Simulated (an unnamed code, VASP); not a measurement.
# Cross-check of AlW71 (Al in W(100), 2x2) between VASP and the unnamed code, part 2 of 2

Wanted: the spread between two codes on one cell, functional and k mesh. Of the first pair: The structure shown is the start of the unnamed-code relaxation below; VASP solves that cell, so the two are compared at the walk's first step.

VASP 6.6.1 and the unnamed code.

So far: Starting point; the unnamed code: relaxation, PBE.

## 3. VASP: single point, PBE, start cell, pair 1

Level of this step: PBE; plane waves and PAW (W, Al) (VASP).

The same cell, functional, mesh and smearing now go to VASP, with its own data sets.

Lines of VASP's logs that name or quote its potential files are left out.

Contents of INCAR:

```
SYSTEM = AlW71
PREC = Accurate
ENCUT = 520
EDIFF = 1E-06
NELM = 120
ISMEAR = -1
SIGMA = 0.1
LREAL = Auto
ALGO = Normal
GGA = PE
NBANDS = 264
LASPH = .TRUE.
LORBIT = 11
LWAVE = .FALSE.
LCHARG = .FALSE.
ISIF = 2
GGA_COMPAT = .FALSE.
KPAR = 4
```

Contents of POSCAR:

```
AlW71
1.0
    6.3296000000      0.0000000000      0.0000000000
    0.0000000000      6.3296000000      0.0000000000
    0.0000000000      0.0000000000     28.4832000000
W Al
71 1
Direct
    0.0000000000      0.0000000000      0.0277777778
    0.0000000000      0.5000000000      0.0277777778
    0.5000000000      0.0000000000      0.0277777778
    0.5000000000      0.5000000000      0.0277777778
    0.2500000000      0.2500000000      0.0833333334
    0.2500000000      0.7500000000      0.0833333334
    0.7500000000      0.2500000000      0.0833333334
    0.7500000000      0.7500000000      0.0833333334
    0.0000000000      0.0000000000      0.1388888889
    0.0000000000      0.5000000000      0.1388888889
    0.5000000000      0.0000000000      0.1388888889
    0.5000000000      0.5000000000      0.1388888889
    0.2500000000      0.2500000000      0.1944444444
    0.2500000000      0.7500000000      0.1944444444
    0.7500000000      0.2500000000      0.1944444444
    0.7500000000      0.7500000000      0.1944444444
    0.0000000000      0.0000000000      0.2500000000
    0.0000000000      0.5000000000      0.2500000000
    0.5000000000      0.0000000000      0.2500000000
    0.5000000000      0.5000000000      0.2500000000
    0.2500000000      0.2500000000      0.3055555556
    0.2500000000      0.7500000000      0.3055555556
    0.7500000000      0.2500000000      0.3055555556
    0.7500000000      0.7500000000      0.3055555556
    0.0000000000      0.0000000000      0.3611111112
    0.0000000000      0.5000000000      0.3611111112
    0.5000000000      0.0000000000      0.3611111112
    0.5000000000      0.5000000000      0.3611111112
    0.2500000000      0.2500000000      0.4166666667
    0.2500000000      0.7500000000      0.4166666667
    0.7500000000      0.2500000000      0.4166666667
    0.7500000000      0.7500000000      0.4166666667
    0.0000000000      0.0000000000      0.4722222222
    0.0000000000      0.5000000000      0.4722222222
    0.5000000000      0.0000000000      0.4722222222
    0.5000000000      0.5000000000      0.4722222222
    0.2500000000      0.7500000000      0.5277777778
    0.7500000000      0.2500000000      0.5277777778
    0.7500000000      0.7500000000      0.5277777778
    0.0000000000      0.0000000000      0.5833333334
    0.0000000000      0.5000000000      0.5833333334
    0.5000000000      0.0000000000      0.5833333334
    0.5000000000      0.5000000000      0.5833333334
    0.2500000000      0.2500000000      0.6388888889
    0.2500000000      0.7500000000      0.6388888889
    0.7500000000      0.2500000000      0.6388888889
    0.7500000000      0.7500000000      0.6388888889
    0.0000000000      0.0000000000      0.6944444444
    0.0000000000      0.5000000000      0.6944444444
    0.5000000000      0.0000000000      0.6944444444
    0.5000000000      0.5000000000      0.6944444444
    0.2500000000      0.2500000000      0.7500000000
    0.2500000000      0.7500000000      0.7500000000
    0.7500000000      0.2500000000      0.7500000000
    0.7500000000      0.7500000000      0.7500000000
    0.0000000000      0.0000000000      0.8055555556
    0.0000000000      0.5000000000      0.8055555556
    0.5000000000      0.0000000000      0.8055555556
    0.5000000000      0.5000000000      0.8055555556
    0.2500000000      0.2500000000      0.8611111112
    0.2500000000      0.7500000000      0.8611111112
    0.7500000000      0.2500000000      0.8611111112
    0.7500000000      0.7500000000      0.8611111112
    0.0000000000      0.0000000000      0.9166666667
    0.0000000000      0.5000000000      0.9166666667
    0.5000000000      0.0000000000      0.9166666667
    0.5000000000      0.5000000000      0.9166666667
    0.2500000000      0.2500000000      0.9722222222
    0.2500000000      0.7500000000      0.9722222222
    0.7500000000      0.2500000000      0.9722222222
    0.7500000000      0.7500000000      0.9722222222
    0.2500000000      0.2500000000      0.5277777778
```

Contents of KPOINTS:

```
Automatic mesh
0
Gamma
4 4 1
0 0 0
```

The projector-augmented-wave data sets are W and Al (PBE family, release 64).

The run is started by

```bash
$ mpirun -np 8 vasp_std
```

Numbers of over 12 decimals in the logs are rounded to 6 here.

Output:

```text
[banner, memory and clock lines left out]
running    8 mpi-ranks, on    1 nodes
[...]
|                                                                             |
|           W    W    AA    RRRRR   N    N  II  N    N   GGGG   !!!           |
|           W    W   A  A   R    R  NN   N  II  NN   N  G    G  !!!           |
|           W    W  A    A  R    R  N N  N  II  N N  N  G       !!!           |
|           W WW W  AAAAAA  RRRRR   N  N N  II  N  N N  G  GGG   !            |
|           WW  WW  A    A  R   R   N   NN  II  N   NN  G    G                |
|           W    W  A    A  R    R  N    N  II  N    N   GGGG   !!!           |
|                                                                             |
|     For optimal performance we recommend to set                             |
|       NCORE = 2 up to number-of-cores-per-socket                            |
|     NCORE specifies how many cores store one orbital (NPAR=cpu/NCORE).      |
|     This setting can greatly improve the performance of VASP for DFT.       |
|     The default, NCORE=1 might be grossly inefficient on modern             |
|     multi-core architectures or massively parallel machines. Do your        |
|     Unfortunately you need to use the default for GW and RPA                |
|     calculations (for HF NCORE is supported but not extensively tested      |
|     yet).                                                                   |
|                                                                             |

 LDA part: xc-table for (Slater+PW92), standard interpolation
 POSCAR, INCAR and KPOINTS ok, starting setup
[...]
entering main loop
       N       E                     dE             d eps       ncg     rms          rms(c)
DAV:   1     0.174845483017E+04    0.17485E+04   -0.18793E+05  3168   0.147E+03
DAV:   2    -0.644952576525E+03   -0.23934E+04   -0.22562E+04  3520   0.370E+02
DAV:   3    -0.960905529617E+03   -0.31595E+03   -0.30241E+03  4816   0.844E+01
DAV:   4    -0.976050346669E+03   -0.15145E+02   -0.14647E+02  4312   0.194E+01
[...]
DAV:  52    -0.928580219187E+03    0.40341E-05   -0.72746E-06  3600   0.591E-03    0.158E-02
DAV:  53    -0.928580217874E+03    0.13138E-05   -0.15201E-06  2176   0.291E-03    0.108E-02
DAV:  54    -0.928580217775E+03    0.98480E-07   -0.81654E-07  1928   0.179E-03
   1 F= -.92858022E+03 E0= -.92801575E+03  d E =-.112894E+01
```

OUTCAR, selected parts (step 3):

```text
 POSITION                                       TOTAL-FORCE (eV/Angst)
 -----------------------------------------------------------------------------------
      0.00000      0.00000      0.79120         0.014485      0.014485     -0.000000
      0.00000      3.16480      0.79120         0.014485     -0.014485     -0.000000
      3.16480      0.00000      0.79120        -0.014485      0.014485     -0.000000
      3.16480      3.16480      0.79120        -0.014485     -0.014485     -0.000000
      1.58240      1.58240      2.37360        -0.000000     -0.000000     -0.006698
      1.58240      4.74720      2.37360        -0.000000     -0.000000     -0.010669
      4.74720      1.58240      2.37360        -0.000000     -0.000000     -0.010669
      4.74720      4.74720      2.37360        -0.000000     -0.000000      0.038277
      0.00000      0.00000      3.95600        -0.003057     -0.003057     -0.008304
      0.00000      3.16480      3.95600        -0.003057      0.003057     -0.008304
      3.16480      0.00000      3.95600         0.003057     -0.003057     -0.008304
      3.16480      3.16480      3.95600         0.003057      0.003057     -0.008304
      1.58240      1.58240      5.53840        -0.000000     -0.000000      0.012733
      1.58240      4.74720      5.53840        -0.000000     -0.000000     -0.017892
[...]
-----------------------------------------------------------------------------------
    total drift:                                0.000000     -0.000000     -0.000000

  FREE ENERGIE OF THE ION-ELECTRON SYSTEM (eV)
  ---------------------------------------------------
  free  energy   TOTEN  =      -928.5802177751 eV

  energy  without entropy=     -927.4512749299  energy(sigma->0) =     -928.01574635
```

This run has no spin polarisation. Its electron count is odd, so without a moment it is a metal by construction.

## 4. Side by side

Known differences besides the potentials themselves: the data sets hold 997 valence electrons in the unnamed code (on its PAW soft_1 files) and 429 in VASP; the cutoff is 420 eV in the unnamed code and 520 eV in VASP (PREC = Accurate, projectors in real space). Total energies have different zeros and are not compared.

Forces on 8 of the 72 atoms, those with the largest forces and the largest differences (eV/Å; atoms numbered as in POSCAR):

| atom | unnamed code x, y, z | VASP x, y, z |
| --- | --- | --- |
| W29 | 0.000, 0.000, 0.668 | 0.000, 0.000, 0.664 |
| W33 | -0.188, -0.188, -0.276 | -0.231, -0.231, -0.319 |
| W34 | -0.188, 0.188, -0.276 | -0.231, 0.231, -0.319 |
| W35 | 0.188, -0.188, -0.276 | 0.231, -0.231, -0.319 |
| W41 | -0.188, 0.188, 0.276 | -0.231, 0.231, 0.319 |
| W42 | 0.188, -0.188, 0.276 | 0.231, -0.231, 0.319 |
| W43 | 0.188, 0.188, 0.276 | 0.231, 0.231, 0.319 |
| W44 | 0.000, 0.000, -0.668 | 0.000, 0.000, -0.664 |

The forces differ by 15 meV/Å r.m.s., which is 12.7 % of the r.m.s. force of 0.114 eV/Å (both taken over all components).

## 5. The unnamed code: relaxation, PBE

This run makes the geometry at which the two programs are then compared.

The structure compared here is the end of the unnamed-code relaxation.

This is the run of step 2 again, met here at its other cell.

## 6. VASP: single point, PBE, relaxed atoms in a fixed cell, pair 2

The same cell, functional, mesh and smearing now go to VASP, with its own data sets.

INCAR is that of step 3.

Contents of POSCAR:

```
AlW71
1.0
    6.3296000000      0.0000000000      0.0000000000
    0.0000000000      6.3296000000      0.0000000000
    0.0000000000      0.0000000000     28.4832000000
W Al
71 1
Direct
    0.0000000000      0.0000000000      0.0277777778
    0.0000000000      0.5000000000      0.0277777778
    0.5000000000      0.0000000000      0.0277777778
    0.5000000000      0.5000000000      0.0277777778
    0.2500000000      0.2500000000      0.0833333333
    0.2500000000      0.7500000000      0.0833333333
    0.7500000000      0.2500000000      0.0833333333
    0.7500000000      0.7500000000      0.0833333333
    0.0000000000      0.0000000000      0.1388888889
    0.0000000000      0.5000000000      0.1388888889
    0.5000000000      0.0000000000      0.1388888889
    0.5000000000      0.5000000000      0.1388888889
    0.2500000000      0.2500000000      0.1944444444
    0.2500000000      0.7500000000      0.1944444444
    0.7500000000      0.2500000000      0.1944444444
    0.7500000000      0.7500000000      0.1944444444
    0.0000000000      0.0000000000      0.2500000000
    0.0000000000      0.5000000000      0.2500000000
    0.5000000000      0.0000000000      0.2500000000
    0.5000000000      0.5000000000      0.2500000000
    0.2500000000      0.2500000000      0.3061612736
    0.2500000000      0.7500000000      0.3056181558
    0.7500000000      0.2500000000      0.3056181558
    0.7500000000      0.7500000000      0.3060019342
    0.0001048560      0.0001048560      0.3612463288
    0.0001048560      0.4998951440      0.3612463288
    0.4998951440      0.0001048560      0.3612463288
    0.4998951440      0.4998951440      0.3612463288
    0.2500000000      0.2500000000      0.4183190717
    0.2500000000      0.7500000000      0.4167869328
    0.7500000000      0.2500000000      0.4167869328
    0.7500000000      0.7500000000      0.4168991920
    0.9985647914      0.9985647914      0.4720474750
    0.9985647914      0.5014352086      0.4720474750
    0.5014352086      0.9985647914      0.4720474750
    0.5014352086      0.5014352086      0.4720474750
    0.2500000000      0.7500000000      0.5278800336
    0.7500000000      0.2500000000      0.5278800336
    0.7500000000      0.7500000000      0.5279044808
    0.9985818629      0.9985818629      0.5837294858
    0.9985818629      0.5014181371      0.5837294858
    0.5014181371      0.9985818629      0.5837294858
    0.5014181371      0.5014181371      0.5837294858
    0.2500000000      0.2500000000      0.6374993148
    0.2500000000      0.7500000000      0.6389729994
    0.7500000000      0.2500000000      0.6389729994
    0.7500000000      0.7500000000      0.6389050627
    0.0001254504      0.0001254504      0.6945185052
    0.0001254504      0.4998745496      0.6945185052
    0.4998745496      0.0001254504      0.6945185052
    0.4998745496      0.4998745496      0.6945185052
    0.2500000000      0.2500000000      0.7500000000
    0.2500000000      0.7500000000      0.7500000000
    0.7500000000      0.2500000000      0.7500000000
    0.7500000000      0.7500000000      0.7500000000
    0.0000000000      0.0000000000      0.8055555556
    0.0000000000      0.5000000000      0.8055555556
    0.5000000000      0.0000000000      0.8055555556
    0.5000000000      0.5000000000      0.8055555556
    0.2500000000      0.2500000000      0.8611111111
    0.2500000000      0.7500000000      0.8611111111
    0.7500000000      0.2500000000      0.8611111111
    0.7500000000      0.7500000000      0.8611111111
    0.0000000000      0.0000000000      0.9166666667
    0.0000000000      0.5000000000      0.9166666667
    0.5000000000      0.0000000000      0.9166666667
    0.5000000000      0.5000000000      0.9166666667
    0.2500000000      0.2500000000      0.9722222222
    0.2500000000      0.7500000000      0.9722222222
    0.7500000000      0.2500000000      0.9722222222
    0.7500000000      0.7500000000      0.9722222222
    0.2500000000      0.2500000000      0.5278846608
```

KPOINTS is that of step 3.

The run is started by

```bash
$ mpirun -np 8 vasp_std
```

Output:

```text
[banner, memory and clock lines left out]
running    8 mpi-ranks, on    1 nodes
[...]
[... a notice as in an earlier step ...]

 LDA part: xc-table for (Slater+PW92), standard interpolation
 POSCAR, INCAR and KPOINTS ok, starting setup
[...]
entering main loop
       N       E                     dE             d eps       ncg     rms          rms(c)
DAV:   1     0.174871510734E+04    0.17487E+04   -0.18793E+05  3168   0.147E+03
DAV:   2    -0.644149861428E+03   -0.23929E+04   -0.22551E+04  3512   0.370E+02
DAV:   3    -0.960897989426E+03   -0.31675E+03   -0.30321E+03  4816   0.844E+01
DAV:   4    -0.976068185120E+03   -0.15170E+02   -0.14675E+02  4352   0.195E+01
[...]
DAV:  44    -0.928646127314E+03    0.12785E-04   -0.35576E-05  4464   0.113E-02    0.213E-02
DAV:  45    -0.928646125979E+03    0.13341E-05   -0.33552E-06  2872   0.491E-03    0.215E-02
DAV:  46    -0.928646125931E+03    0.48662E-07   -0.20098E-06  2352   0.272E-03
   1 F= -.92864613E+03 E0= -.92808338E+03  d E =-.112549E+01
```

OUTCAR, selected parts (step 6):

```text
 POSITION                                       TOTAL-FORCE (eV/Angst)
 -----------------------------------------------------------------------------------
      0.00000      0.00000      0.79120         0.014099      0.014099     -0.002510
      0.00000      3.16480      0.79120         0.014099     -0.014099     -0.002510
      3.16480      0.00000      0.79120        -0.014099      0.014099     -0.002510
      3.16480      3.16480      0.79120        -0.014099     -0.014099     -0.002510
      1.58240      1.58240      2.37360         0.000000     -0.000000      0.003820
      1.58240      4.74720      2.37360         0.000000     -0.000000     -0.010590
      4.74720      1.58240      2.37360         0.000000     -0.000000     -0.010590
      4.74720      4.74720      2.37360         0.000000     -0.000000      0.046785
      0.00000      0.00000      3.95600        -0.002182     -0.002182     -0.019978
      0.00000      3.16480      3.95600        -0.002182      0.002182     -0.019978
      3.16480      0.00000      3.95600         0.002182     -0.002182     -0.019978
      3.16480      3.16480      3.95600         0.002182      0.002182     -0.019978
      1.58240      1.58240      5.53840         0.000000     -0.000000      0.088786
      1.58240      4.74720      5.53840         0.000000     -0.000000     -0.003796
[...]
-----------------------------------------------------------------------------------
    total drift:                                0.000000     -0.000000      0.131213

  FREE ENERGIE OF THE ION-ELECTRON SYSTEM (eV)
  ---------------------------------------------------
  free  energy   TOTEN  =      -928.6461259307 eV

  energy  without entropy=     -927.5206320173  energy(sigma->0) =     -928.08337897
```

The run ends at a pressure of 1.71 GPa, with forces up to 0.28 eV/Å.

## 7. Comparison

What differs besides the data sets and the points named for the pairs above, as far as they apply: the data sets hold 997 valence electrons in the unnamed code (on its PAW soft_1 files) and 429 in VASP. Total energies have different zeros and are not compared.

Forces on 8 of the 72 atoms, those with the largest forces and the largest differences (eV/Å; atoms numbered as in POSCAR):

| atom | unnamed code x, y, z | VASP x, y, z |
| --- | --- | --- |
| W13 | 0.000, 0.000, 0.088 | 0.000, 0.000, 0.089 |
| W16 | 0.000, 0.000, 0.101 | 0.000, 0.000, 0.102 |
| W40 | 0.003, 0.003, -0.004 | -0.037, -0.037, 0.047 |
| W41 | 0.003, -0.003, -0.004 | -0.037, 0.037, 0.047 |
| W42 | -0.003, 0.003, -0.004 | 0.037, -0.037, 0.047 |
| W43 | -0.003, -0.003, -0.004 | 0.037, 0.037, 0.047 |
| W52 | 0.000, 0.000, -0.274 | 0.000, 0.000, -0.278 |
| W55 | 0.000, 0.000, -0.185 | 0.000, 0.000, -0.194 |

The forces differ by 16 meV/Å r.m.s., which is 50.6 % of the r.m.s. force of 0.031 eV/Å (both taken over all components). VASP's last cycles still show a density residual of 2e-03, so its state may not be settled.

## 8. What came out

| Item | Value |
| --- | --- |
| r.m.s. force difference (single point, PBE, start cell, pair 1) | 15 meV/Å |
| r.m.s. force difference (single point, PBE, relaxed atoms in a fixed cell, pair 2) | 16 meV/Å |

In words: The r.m.s. force difference is 16 meV/Å (single point, PBE, relaxed atoms in a fixed cell, pair 2), beyond the 12 meV/Å picked in this series as the mark of a large difference. The data sets hold unlike numbers of valence electrons (997 in the unnamed code and 429 in VASP), so part of the differences may come from the potentials. What causes the difference of the single point, PBE, start cell, pair 1 pair stays open here. What causes the difference of the single point, PBE, relaxed atoms in a fixed cell, pair 2 pair stays open here. Such differences can come from data sets, numerical settings and the points named under the comparisons, not from the functional's error against experiment.

[Lines on the potential files, build, host, timing and source positions are cut from VASP's logs without a mark.]

[Logs are printed without paths, hosts, clocks, repeated set-up lines and the standing remarks that a program may print on its own settings, such as how far it seeks lower states.]

[Hosts, paths, dates, database ids (printed as entryN), source tags and the programs' standing remarks are cut or masked in the printed files.]

[VASP runs that did not converge can be left out without a line of their own.]
